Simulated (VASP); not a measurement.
Computed with PBEsol GGA, VASP's PBE PAW potentials (set 64) (plane waves; VASP).

VASP input:

INCAR:
```
! general
SYSTEM  = TaS2
PREC    = Accurate
ENCUT   = 400
LREAL   = .False.
LASPH   = .True.

! electronic loop
EDIFF   = 1E-6
NELM    = 100
ALGO    = Normal
LMAXMIX = 6

! smearing
ISMEAR  = 1
SIGMA   = 0.1

! functional
GGA     = PS

! ions
IBRION  = 2
NSW     = 60
ISIF    = 3
EDIFFG  = -0.02

! output
LWAVE   = .False.
LCHARG  = .False.
```

### KPOINTS
```
Automatic mesh
0
Gamma
10 10 5
0 0 0
```

POSCAR:
```
TaS2
1.0
  3.3373943281   0.0000000000   0.0000000000
 -1.6686971640   2.8902681691   0.0000000000
  0.0000000000   0.0000000000   6.0037908878
Ta S
1 2
Direct
  0.0000000000   0.0000000000   0.0000000000
  0.3333330000   0.6666670000   0.2542808667
  0.6666670000   0.3333330000   0.7457191333
```

POTCAR, in this order: Ta_pv S (PBE.64 set). Program: vasp_std.

Without a dispersion term in the relaxation, distances and binding between the weakly bound layers, chains or molecules are unreliable, and so is what depends on them. Unless said otherwise, spin-orbit coupling is left out, though it shifts the bands of the heavy elements here.

What does the run give for the energy per atom (σ→0), volume per atom, band gap (on the k-mesh)?

```json
{
 "energy per atom (σ→0)": "-8.192 eV/atom",
 "band gap (on the k-mesh)": "none (metal, semimetal or under 0.01 eV)",
 "volume_per_atom": "19.20 Å³/atom"
}
```

File OSZICAR:
```
...
DAV:   1    -0.245762339612E+02   -0.12464E-02   -0.31858E-02  1985   0.189E+00    0.297E-01
DAV:   2    -0.245754726756E+02    0.76129E-03   -0.14110E-03  1901   0.339E-01    0.118E-01
DAV:   3    -0.245752522779E+02    0.22040E-03   -0.61078E-04  2139   0.189E-01    0.337E-02
DAV:   4    -0.245752471518E+02    0.51261E-05   -0.26439E-05  2265   0.411E-02    0.225E-02
DAV:   5    -0.245752441207E+02    0.30311E-05   -0.40601E-06  2048   0.166E-02    0.884E-03
DAV:   6    -0.245752429060E+02    0.12147E-05   -0.64264E-07  1045   0.677E-03    0.206E-03
DAV:   7    -0.245752430190E+02   -0.11298E-06   -0.14722E-07   961   0.334E-03
   5 F= -.24575243E+02 E0= -.24575090E+02  d E =-.865853E-04
```

The structure comes from a measured TaS2 entry (P-3m1) of the Crystallography Open Database, whose conditions weren't checked. This run relaxes it. Symmetry was kept, so distortions that lower it aren't found. The start is the result of an earlier pass. The electron count is odd and the run is not spin-polarised, which forces a metal.
